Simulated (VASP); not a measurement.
VASP runs on Nb3Sn (space group Pm-3n) share one base input (PBE GGA, plane waves, VASP's PBE PAW potentials (set 64)) and change the settings named in each case.

### KPOINTS
```
kpoints
0
gamma
  5 5 5
```

### POSCAR
```
Nb3Sn
1
    5.4001690000     0.0000000000     0.0000000000
    0.0000000000     5.4001690000     0.0000000000
    0.0000000000     0.0000000000     5.4001690000
Nb Sn
6 2
Direct
  0.2500000000   0.0000000000   0.5000000000
  0.7500000000   0.0000000000   0.5000000000
  0.5000000000   0.7500000000   0.0000000000
  0.5000000000   0.2500000000   0.0000000000
  0.0000000000   0.5000000000   0.7500000000
  0.0000000000   0.5000000000   0.2500000000
  0.0000000000   0.0000000000   0.0000000000
  0.5000000000   0.5000000000   0.5000000000
```

### INCAR
```
SYSTEM=Nb3Sn
PREC=Accurate; ENCUT=300; LREAL=.False.
LASPH=.True.
EDIFF=1E-6; NELM=100; ALGO=Normal
LMAXMIX=4
ISMEAR=0; SIGMA=0.1
GGA=PE
ISIF=2
LWAVE=.False.; LCHARG=.False.
```

POTCAR, in this order: Nb_sv Sn_d (PBE.64 set). Program: vasp_std.

```json
[
 {"change": "base run", "E(σ→0) (eV/atom)": "-8.7672", "pressure (GPa)": "-7.55", "−TS (eV)": "-0.0894"},
 {"change": "GGA removed, POTCAR Nb_sv Sn_d (LDA.64 set)", "E(σ→0) (eV/atom)": "-9.6750", "pressure (GPa)": "-15.88", "−TS (eV)": "-0.0899"},
 {"change": "GGA_COMPAT = .FALSE., LNONCOLLINEAR = .TRUE., LSORBIT = .TRUE., MAGMOM = 0.0 0.0 0.0 0.0 0.0 0.0 0.0 0.0 0.0 0.0 0.0 0.0 0.0 0.0 0.0 0.0 0.0 0.0 0.0 0.0 0.0 0.0 0.0 0.0, program vasp_ncl", "E(σ→0) (eV/atom)": "-8.8458", "pressure (GPa)": "-7.55", "−TS (eV)": "-0.0881"},
 {"change": "KPOINTS 3×3×3 Γ-centred mesh", "E(σ→0) (eV/atom)": "-8.7855", "pressure (GPa)": "-7.93", "−TS (eV)": "-0.0951"}
]
```
 Energies of different potentials or functionals have different zeros.

The structure comes from a computed database's Nb3Sn entry; how it stands against other phases isn't given here. The cell was not relaxed at this level, its lattice was scaled by up to 2.5 %.
